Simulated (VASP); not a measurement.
These are PBE GGA with spin-orbit coupling, VASP's PBE PAW potentials (set 64) (plane waves; VASP) values and carry that method's errors.

VASP ran on this input.

INCAR:
```
ALGO  =  Normal
EDIFF  =  1E-6
ENCUT  =  400
GGA  =  PE
GGA_COMPAT  =  .FALSE.
ISIF  =  2
ISMEAR  =  0
LASPH  =  .TRUE.
LCHARG  =  .FALSE.
LMAXMIX  =  6
LREAL  =  .FALSE.
LSORBIT  =  .TRUE.
LWAVE  =  .FALSE.
MAGMOM  =  0 0 0 0 0 0 0 0 0
NELM  =  100
PREC  =  Accurate
SIGMA  =  0.05
SYSTEM  =  HfS2
```

File KPOINTS:
```
K-points
0
gamma
8 8 4
0 0 0
```

POSCAR:
```
HfS2
1
    1.8150000000    -3.1436720000     0.0000000000
    1.8150000000     3.1436720000     0.0000000000
    0.0000000000     0.0000000000     5.8500000000
Hf S
1 2
Direct
  0.0000000000   0.0000000000   0.0000000000
  0.3333330000   0.6666670000   0.2500000000
  0.6666670000   0.3333330000   0.7500000000
```

POTCAR, in this order: Hf_pv S (PBE.64 set). Program: vasp_ncl.

The resulting files:

OSZICAR:
```
       N       E                     dE             d eps       ncg     rms          rms(c)
DAV:   1     0.987254900278E+02    0.98725E+02   -0.94499E+03  2244   0.107E+03
DAV:   2    -0.181994804934E+02   -0.11692E+03   -0.11302E+03  2668   0.263E+02
DAV:   3    -0.252348440588E+02   -0.70354E+01   -0.69758E+01  2640   0.565E+01
DAV:   4    -0.253713001601E+02   -0.13646E+00   -0.13624E+00  2778   0.908E+00
DAV:   5    -0.253739339199E+02   -0.26338E-02   -0.26331E-02  2682   0.121E+00    0.545E+01
DAV:   6    -0.236219963056E+02    0.17519E+01   -0.50518E+00  2346   0.122E+01    0.381E+01
DAV:   7    -0.235303170178E+02    0.91679E-01   -0.94879E-01  2664   0.668E+00    0.186E+01
DAV:   8    -0.235608796279E+02   -0.30563E-01   -0.15089E-01  2684   0.227E+00    0.331E+00
DAV:   9    -0.235323057844E+02    0.28574E-01   -0.96153E-02  2452   0.190E+00    0.943E-01
DAV:  10    -0.235322321638E+02    0.73621E-04   -0.17019E-02  2696   0.795E-01    0.485E-01
DAV:  11    -0.235321988462E+02    0.33318E-04   -0.64742E-04  2524   0.157E-01    0.128E-01
DAV:  12    -0.235322160843E+02   -0.17238E-04   -0.35218E-05  2628   0.435E-02    0.743E-02
DAV:  13    -0.235322247854E+02   -0.87011E-05   -0.14316E-05  2660   0.268E-02    0.598E-02
DAV:  14    -0.235322235084E+02    0.12771E-05   -0.13446E-05  2610   0.229E-02    0.883E-03
DAV:  15    -0.235322240391E+02   -0.53070E-06   -0.15899E-06  2288   0.910E-03
   1 F= -.23532224E+02 E0= -.23532224E+02  d E =-.343289E-12  mag=    -0.0000    -0.0000    -0.0000
```

OUTCAR:
```
------------------------ aborting loop because EDIFF is reached ----------------------------------------
  FORCE on cell =-STRESS in cart. coord.  units (eV):
  Direction    XX          YY          ZZ          XY          YZ          ZX
  --------------------------------------------------------------------------------------
  Total        0.0392693      0.0392693      0.1820699     -0.0000000      0.0000000     -0.0000000
  in kB        0.9424627      0.9424626      4.3696742     -0.0000000      0.0000000     -0.0000000
  external PRESSURE =       2.0848665 kB  Pullay stress =       0.0000000 kB
  volume of cell :       66.76
      direct lattice vectors                 reciprocal lattice vectors
     1.815000000 -3.143672000  0.000000000     0.275482094 -0.159049672  0.000000000
     1.815000000  3.143672000  0.000000000     0.275482094  0.159049672  0.000000000
     0.000000000  0.000000000  5.850000000     0.000000000  0.000000000  0.170940171
  FREE ENERGIE OF THE ION-ELECTRON SYSTEM (eV)
  ---------------------------------------------------
  free  energy   TOTEN  =       -23.5322240391 eV

  energy  without entropy=      -23.5322240391  energy(sigma->0) =      -23.53222404

 Ion:    1  E_soc:     -1.2853344

 Ion:    2  E_soc:     -0.0030645

 Ion:    3  E_soc:     -0.0030645
```
(Selected blocks of OUTCAR.)

File OUTCAR:
```
 val. band max:        3.4271211442   @ k =   0.0000   0.0000   0.0000

 cond. band min:       4.3504330210   @ k =   0.5000   0.0000   0.5000


 Fermi energy:         3.6484070645

 k-point     1 :       0.0000    0.0000    0.0000
  band No.  band energies     occupation
      1     -32.1607      1.00000
      2     -32.1607      1.00000
      3     -25.2215      1.00000
      4     -25.2215      1.00000
      5     -25.1252      1.00000
      6     -25.1252      1.00000
      7      -9.7371      1.00000
      8      -9.7371      1.00000
      9      -8.0211      1.00000
     10      -8.0211      1.00000
     11      -1.4625      1.00000
     12      -1.4625      1.00000
     13       0.6187      1.00000
     14       0.6187      1.00000
     15       0.6523      1.00000
     16       0.6523      1.00000
     17       3.1795      1.00000
     18       3.1795      1.00000
     19       3.3366      1.00000
     20       3.3366      1.00000
     21       3.4271      1.00000
     22       3.4271      1.00000
     23       5.2630      0.00000
     24       5.2630      0.00000
     25       5.3106      0.00000
     26       5.3106      0.00000
     27       5.9074      0.00000
     28       5.9074      0.00000
     29       8.5776      0.00000
     30       8.5803      0.00000

 k-point     2 :       0.1250    0.0000    0.0000
  band No.  band energies     occupation
      1     -32.1661      1.00000
      2     -32.1661      1.00000
      3     -25.2250      1.00000
      4     -25.2250      1.00000
      5     -25.1472      1.00000
      6     -25.1472      1.00000
      7      -9.5591      1.00000
      8      -9.5591      1.00000
      9      -8.0488      1.00000
     10      -8.0488      1.00000
     11      -1.2371      1.00000
     12      -1.2371      1.00000
     13       0.4393      1.00000
     14       0.4393      1.00000
     15       0.7258      1.00000
     16       0.7258      1.00000
     17       2.2323      1.00000
     18       2.2323      1.00000
...
```

The compound is HfS2 in the 1T layered structure. The cell was not relaxed at this level. The run is one of a series of settings (GGA_COMPAT = .FALSE., LSORBIT = .TRUE., MAGMOM = 0 0 0 0 0 0 0 0 0, program vasp_ncl against the base run), some of them coarse on purpose.
